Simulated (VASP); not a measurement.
All values below come from RPA correlation on PBE orbitals, VASP's PBE PAW potentials (set 64) (plane waves; VASP 6.6.1).

A VASP calculation is set up with these files.

INCAR:
```
ALGO  =  ACFDT
ENCUT  =  350
ENCUTGW  =  220
GGA  =  PE
ISMEAR  =  -1
LASPH  =  .TRUE.
LCHARG  =  .FALSE.
LREAL  =  .FALSE.
LWAVE  =  .FALSE.
NBANDS  =  259
NOMEGA  =  16
PREC  =  Normal
SIGMA  =  0.1
SYSTEM  =  Al
```

POSCAR:
```
Al
1.9694920
  0.0000000000   1.0000000000   1.0000000000
  1.0000000000   0.0000000000   1.0000000000
  1.0000000000   1.0000000000   0.0000000000
Al
1
direct
  0.0000000000   0.0000000000   0.0000000000
```

**KPOINTS**
```
K-points
0
G
  8 8 8
0 0 0
```

POTCAR, in this order: Al_GW (PBE.64 set). Program: vasp_std. Read from the step before: WAVECAR. No WAVEDER was found, which VASP accepts for metals.

Output

OUTCAR:
```
 ion  position               nearest neighbor table
   1  0.000  0.000  0.000-
  LATTYP: Found a face centered cubic cell.
 ALAT       =     3.9389840000
 Subroutine PRICEL returns:
 Original cell was already a primitive cell.
 Subroutine GETGRP returns: Found 48 space group operations
The static configuration has the point symmetry O_h .
The dynamic configuration has the point symmetry O_h .
 Subroutine INISYM returns: Found 48 space group operations
 Subroutine IBZKPT returns following result:
 Found     29 irreducible k-points:

 Following reciprocal coordinates:
            Coordinates               Weight
  0.000000  0.000000  0.000000      1.000000
  0.125000  0.000000  0.000000      8.000000
  0.250000  0.000000  0.000000      8.000000
  0.375000  0.000000  0.000000      8.000000
  0.500000  0.000000  0.000000      4.000000
  0.125000  0.125000  0.000000      6.000000
  0.250000  0.125000  0.000000     24.000000
  0.375000  0.125000  0.000000     24.000000
  0.500000  0.125000  0.000000     24.000000
 -0.375000  0.125000  0.000000     24.000000
...
```

File OSZICAR:
```
energies w=
    0.000    0.023    0.000    0.075    0.000    0.145    0.000    0.251
    0.000    0.421    0.000    0.707    0.000    1.197    0.000    2.056
    0.000    3.592    0.000    6.398    0.000   11.648    0.000   21.740
    0.000   41.772    0.000   83.267    0.000  176.372    0.000  449.094
NQ=   1    0.0000    0.0000    0.0000,
 performed       3461000 updates of chi_q(r,r)
NQ=   2    0.1250    0.0000    0.0000,
 performed       6887000 updates of chi_q(r,r)
NQ=   3    0.2500    0.0000    0.0000,
 performed      10273000 updates of chi_q(r,r)
NQ=   4    0.3750    0.0000    0.0000,
 performed      13656000 updates of chi_q(r,r)
NQ=   5    0.5000    0.0000    0.0000,
 performed      17037000 updates of chi_q(r,r)
NQ=   6    0.1250    0.1250    0.0000,
 performed      20435000 updates of chi_q(r,r)
NQ=   7    0.2500    0.1250    0.0000,
 performed      23832000 updates of chi_q(r,r)
NQ=   8    0.3750    0.1250    0.0000,
 performed      27213000 updates of chi_q(r,r)
NQ=   9    0.5000    0.1250    0.0000,
 performed      30601000 updates of chi_q(r,r)
NQ=  10   -0.3750    0.1250    0.0000,
 performed      33981000 updates of chi_q(r,r)
NQ=  11   -0.2500    0.1250    0.0000,
 performed      37373000 updates of chi_q(r,r)
NQ=  12   -0.1250    0.1250    0.0000,
 performed      40776000 updates of chi_q(r,r)
NQ=  13    0.2500    0.2500    0.0000,
 performed      44163000 updates of chi_q(r,r)
NQ=  14    0.3750    0.2500    0.0000,
 performed      47553000 updates of chi_q(r,r)
NQ=  15    0.5000    0.2500    0.0000,
 performed      50929000 updates of chi_q(r,r)
NQ=  16   -0.3750    0.2500    0.0000,
 performed      54308000 updates of chi_q(r,r)
NQ=  17   -0.2500    0.2500    0.0000,
 performed      57691000 updates of chi_q(r,r)
NQ=  18    0.3750    0.3750    0.0000,
 performed      61085000 updates of chi_q(r,r)
NQ=  19    0.5000    0.3750    0.0000,
 performed      64482000 updates of chi_q(r,r)
NQ=  20   -0.3750    0.3750    0.0000,
 performed      67866000 updates of chi_q(r,r)
NQ=  21    0.5000    0.5000    0.0000,
 performed      71278000 updates of chi_q(r,r)
NQ=  22    0.3750    0.2500    0.1250,
 performed      74659000 updates of chi_q(r,r)
NQ=  23    0.5000    0.2500    0.1250,
 performed      78037000 updates of chi_q(r,r)
NQ=  24   -0.3750    0.2500    0.1250,
 performed      81416000 updates of chi_q(r,r)
NQ=  25    0.5000    0.3750    0.1250,
 performed      84796000 updates of chi_q(r,r)
NQ=  26   -0.3750    0.3750    0.1250,
 performed      88180000 updates of chi_q(r,r)
NQ=  27   -0.2500    0.3750    0.1250,
 performed      91550000 updates of chi_q(r,r)
NQ=  28   -0.3750    0.5000    0.1250,
 performed      94937000 updates of chi_q(r,r)
NQ=  29   -0.2500    0.5000    0.2500,
 performed      98321000 updates of chi_q(r,r)
```

OUTCAR:
```


      cutoff energy     smooth cutoff   RPA   correlation   Hartree contr. to MP2
---------------------------------------------------------------------------------
            220.000           176.000       -4.9285027419      -12.5282688663
            209.524           167.619       -4.9231359309      -12.5224589826
            199.547           159.637       -4.9174114672      -12.5162858498
            190.044           152.035       -4.9112712066      -12.5097018098
            180.995           144.796       -4.9047210269      -12.5027229929
            172.376           137.901       -4.8976955845      -12.4952879818
            164.167           131.334       -4.8901915257      -12.4873927103
            156.350           125.080       -4.8821436192      -12.4789662082
  linear regression
  converged value                           -4.9976390281      -12.6016529860
```
(Selected blocks of OUTCAR.)

The mesh is coarse, so the correlation energy is not converged in k-points.

The compound is Al in the fcc structure. This cell is one point of a volume scan, at 0.92 of the reference volume.
